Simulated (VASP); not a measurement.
Given:

```
Ba
1.0
    3.94178     0.00000     0.00000
    0.00000     3.94178     0.00000
    0.00000     0.00000     3.94178
Ba
1
Cartesian
  0.00000   0.00000   0.00000
```

These are r2SCAN meta-GGA with spin-orbit coupling, VASP's PBE PAW potentials (set 64) (plane waves; VASP) values and carry that method's errors. Settings: 400 eV cut-off, 8×8×8 Γ-centred mesh, Gaussian smearing of 0.050 eV, potentials Ba_sv.

Q: The job: Ba (relaxed from the simple-cubic structure, space group Pm-3m), 1 atom, r2SCAN+SOC, static run followed by bands along high-symmetry lines (six segments of 8 points), 400 eV, 8×8×8 Γ-centred mesh. Roughly how much core time does it take on a busy server core?

A: About 20 core-minutes (one run on a shared machine, a rough figure). It had 35 irreducible k-points, 18 bands, up to 2282 plane-wave coefficients per band (both spinor components together) and 35 electronic steps.

The structure was generated: Ba was put into the simple-cubic type (Pm-3m), which need not be its known phase. It was relaxed first, which changed the volume by -14 %.
